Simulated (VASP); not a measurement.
Output of a VASP run:

OSZICAR:
```
       N       E                     dE             d eps       ncg     rms          rms(c)
DAV:   1     0.231939255516E+03    0.23194E+03   -0.16858E+04  2622   0.101E+03
DAV:   2    -0.166297117750E+02   -0.24857E+03   -0.23720E+03  2912   0.239E+02
DAV:   3    -0.334318210342E+02   -0.16802E+02   -0.16557E+02  2632   0.707E+01
DAV:   4    -0.337338753891E+02   -0.30205E+00   -0.30066E+00  2374   0.101E+01
DAV:   5    -0.337473820198E+02   -0.13507E-01   -0.13494E-01  2572   0.241E+00    0.402E+01
DAV:   6    -0.303176524334E+02    0.34297E+01   -0.13118E+01  2566   0.672E+01    0.141E+01
DAV:   7    -0.293698733298E+02    0.94778E+00   -0.53691E+00  2766   0.548E+01    0.133E+01
DAV:   8    -0.289846119914E+02    0.38526E+00   -0.59928E-01  2690   0.160E+01    0.256E+00
DAV:   9    -0.289879238712E+02   -0.33119E-02   -0.67760E-02  2870   0.163E+00    0.835E-01
DAV:  10    -0.289859802531E+02    0.19436E-02   -0.24050E-03  2538   0.689E-01    0.477E-01
DAV:  11    -0.289855105251E+02    0.46973E-03   -0.11056E-03  2798   0.361E-01    0.219E-01
DAV:  12    -0.289855140210E+02   -0.34959E-05   -0.27656E-04  2580   0.999E-02    0.920E-02
DAV:  13    -0.289855063071E+02    0.77139E-05   -0.30208E-05  2732   0.627E-02    0.425E-02
DAV:  14    -0.289855068242E+02   -0.51700E-06   -0.12022E-05  2486   0.198E-02    0.171E-02
DAV:  15    -0.289855083485E+02   -0.15244E-05   -0.54678E-06  1978   0.287E-02    0.924E-03
DAV:  16    -0.289855083428E+02    0.57412E-08   -0.47490E-07  1296   0.969E-03
   1 F= -.28985508E+02 E0= -.28975232E+02  d E =-.205520E-01  mag=     0.9981
```

OUTCAR:
```
------------------------ aborting loop because EDIFF is reached ----------------------------------------
  FORCE on cell =-STRESS in cart. coord.  units (eV):
  Direction    XX          YY          ZZ          XY          YZ          ZX
  --------------------------------------------------------------------------------------
  Total       -1.8738487     -0.7498076     -1.6627565      0.9535054     -0.1099740     -0.4023448
  in kB      -16.7997415     -6.7223002    -14.9072230      8.5485263     -0.9859576     -3.6071685
  external PRESSURE =     -12.8097549 kB  Pullay stress =       0.0000000 kB
  volume of cell :      178.71
      direct lattice vectors                 reciprocal lattice vectors
     3.048240000  1.759902000  5.552053000     0.164029079  0.094702243  0.060037851
    -3.048240000  1.759902000  5.552053000    -0.164029079  0.094702243  0.060037851
     0.000000000 -3.519804000  5.552053000     0.000000000 -0.189404486  0.060037851
 POSITION                                       TOTAL-FORCE (eV/Angst)
 -----------------------------------------------------------------------------------
      3.00846     -1.74619     11.10558         0.649712     -0.657208      0.236120
      1.20556     -1.65222      9.74385        -0.104453     -0.217421      0.082307
     -1.16138      1.69020      6.87239        -0.515085      0.105550     -0.204777
      0.93178      1.88125      9.79880        -0.323997      0.187130      0.212967
     -0.91891     -1.88834      6.85912         0.016102      0.067106      0.095805
     -2.08188     -0.21288      9.81036         0.246255      0.401963     -0.193770
      2.06461      0.16828      6.88246         0.031466      0.112879     -0.228651
 -----------------------------------------------------------------------------------
    total drift:                                0.000221     -0.000109     -0.000133
  FREE ENERGIE OF THE ION-ELECTRON SYSTEM (eV)
  ---------------------------------------------------
  free  energy   TOTEN  =       -28.9855083428 eV

  energy  without entropy=      -28.9649563366  energy(sigma->0) =      -28.97523234

 total charge

# of ion       s       p       d       tot
------------------------------------------
    1        0.569   0.741   4.488   5.798
    2        1.604   3.442   0.000   5.046
    3        1.602   3.442   0.000   5.043
    4        1.602   3.443   0.000   5.045
    5        1.604   3.443   0.000   5.047
    6        1.604   3.453   0.000   5.057
    7        1.603   3.442   0.000   5.045
--------------------------------------------------
tot         10.188  21.405   4.488  36.082

 magnetization (x)

# of ion       s       p       d       tot
------------------------------------------
    1        0.009   0.008   0.754   0.771
    2        0.000   0.021   0.000   0.021
    3        0.000   0.007   0.000   0.008
    4        0.000   0.008   0.000   0.008
    5        0.000   0.020   0.000   0.020
    6        0.000   0.021   0.000   0.021
    7        0.000   0.016   0.000   0.016
--------------------------------------------------
tot          0.012   0.101   0.754   0.867
```
(Selected blocks of OUTCAR.)

File POSCAR:
```
ReCl6
1
    3.0482400000     1.7599020000     5.5520530000
   -3.0482400000     1.7599020000     5.5520530000
    0.0000000000    -3.5198040000     5.5520530000
Re Cl
1 6
Direct
 -0.0051370000   0.0079120000  -0.0025090000
  0.6262780000   0.2307830000   0.8979380000
  0.3821690000   0.7631700000   0.0924720000
  0.9192960000   0.6136190000   0.2319820000
  0.0822490000   0.3837050000   0.7694670000
  0.2273440000   0.9103210000   0.6293140000
  0.7678010000   0.0904890000   0.3813350000
```

**Question.** Write an INCAR and KPOINTS that could have produced this output.

**Answer.** Several could match; the one computed here: the input of the run itself, PBEsol GGA, plane waves, VASP's PBE PAW potentials (set 64).

INCAR:
```
SYSTEM = ReCl6
PREC = Accurate; ENCUT = 300; LREAL = .FALSE.
LASPH = .TRUE.
EDIFF = 1E-6; NELM = 100; ALGO = Normal
LMAXMIX = 6
ISMEAR = 0; SIGMA = 0.1
GGA = PS
ISPIN = 2
ISIF = 2
LWAVE = .FALSE.; LCHARG = .FALSE.; LORBIT = 11
```

File KPOINTS:
```
kpoints
0
gamma
  3 3 3
0 0 0
```

POTCAR, in this order: Re Cl (PBE.64 set). Program: vasp_std. The INCAR's line for the spin-polarised start is left out here.

At this cut-off the stress carries a Pulay error, which pulls relaxed volumes low. The run has a spin-polarised start. Other spin orders were not tried in this run.

The structure comes from a computed database's ReCl6 entry (R-3); how it stands against other phases isn't given here. The cell was not relaxed at this level, atoms are displaced from their ideal sites. The k-mesh is coarse (spacing up to 0.42 per Å, 2π included), so the numbers may not be converged in it.
